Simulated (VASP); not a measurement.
Cd2TeSe (space group R3m, an ordered zinc-blende-type cell of the CdTe–CdSe alloy): the formation energy from VASP (plane waves, PAW) at several levels of theory. The references are the elements' solids at the same level; no temperature or zero-point terms are added.   The compound is a tetrahedrally bonded network, but the Te and Se references are solids of weakly bound chains. Without a dispersion term, the binding between these chains is unreliable, which carries over to the formation energy. Spin-orbit coupling is left out.

```json
[
 {"level": "LDA", "formation energy (eV/atom)": "-0.433"},
 {"level": "PBEsol", "formation energy (eV/atom)": "-0.454"}
]
```

The cell of the LDA run:

```yaml
crystal:
  lattice:
    - [2.19776, 1.26888, 7.16391]
    - [-2.19776, 1.26888, 7.16391]
    - [0.00000, -2.53775, 7.16391]
  atoms:
    - { symbol: Cd, position: [0.00506, 0.00506, 0.00506] }
    - { symbol: Cd, position: [0.49498, 0.49498, 0.49498] }
    - { symbol: Te, position: [0.62396, 0.62396, 0.62396] }
    - { symbol: Se, position: [0.12600, 0.12600, 0.12600] }
```

Only levels that ran to the end are used. Left out are those held back, those with too coarse a band path, GW runs whose mesh misses a band edge, hybrids' fits of cells that aren't cubic and levels without matching references; a question may draw on a part of the rest.
